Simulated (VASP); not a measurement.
VASP runs on La2O3 (atoms displaced from the space group 164 structure) share one base input (PBE GGA, plane waves, VASP's PBE PAW potentials (set 64)) and change the settings named in each case.

### INCAR
```
! general
SYSTEM   =  La2O3
PREC     =  Accurate
ENCUT    =  400   ! plane-wave cut-off (eV)
LREAL    =  .FALSE.   ! projection in real space or not
LASPH    =  .TRUE.

! electronic loop
EDIFF    =  1E-6   ! SCF stop (eV)
NELM     =  100   ! most electronic steps
ALGO     =  Normal   ! blocked Davidson
LMAXMIX  =  6   ! l cut-off of mixed one-centre charges

! smearing
ISMEAR   =  -1   ! Fermi-Dirac
SIGMA    =  0.02

! functional
GGA      =  PE   ! PBE

! ions
ISIF     =  2   ! forces and stress, cell fixed

! output
LWAVE    =  .FALSE.
LCHARG   =  .FALSE.
```

KPOINTS:
```
Automatic mesh
0
Gamma
6 6 4
0 0 0
```

### POSCAR
```
La2O3
1
    3.9307800000     0.0000000000     0.0000000000
   -1.9653900000     3.4041550000     0.0000000000
    0.0000000000     0.0000000000     6.1119500000
La O
2 3
Direct
  0.6659100000   0.3355480000   0.7571280000
  0.3244120000   0.6562180000   0.2464500000
  0.6729510000   0.3360020000   0.3514510000
  0.3363420000   0.6731520000   0.6466030000
  0.0003850000  -0.0009200000  -0.0016320000
```

POTCAR, in this order: La O (PBE.64 set). Program: vasp_std.

**Question.** The input is changed, and against the base run the pressure falls by 0.03 GPa; the largest force falls by 0.001 eV/Å; the band gap falls by 0.02 eV. What was changed between the two runs?
A) GGA removed, POTCAR La O (LDA.64 set)
B) GGA_COMPAT = .FALSE., LNONCOLLINEAR = .TRUE., LSORBIT = .TRUE., MAGMOM = 0.0 0.0 0.0 0.0 0.0 0.0 0.0 0.0 0.0 0.0 0.0 0.0 0.0 0.0 0.0, program vasp_ncl
C) KPOINTS 3×3×2 Γ-centred mesh

**Answer.** B, GGA_COMPAT = .FALSE., LNONCOLLINEAR = .TRUE., LSORBIT = .TRUE., MAGMOM = 0.0 0.0 0.0 0.0 0.0 0.0 0.0 0.0 0.0 0.0 0.0 0.0 0.0 0.0 0.0, program vasp_ncl

At this cut-off the stress carries a Pulay error, which pulls relaxed volumes low.

The structure comes from a computed database's La2O3 entry; how it stands against other phases isn't given here. The cell was not relaxed at this level, atoms are displaced from their ideal sites, and it may have been scaled.
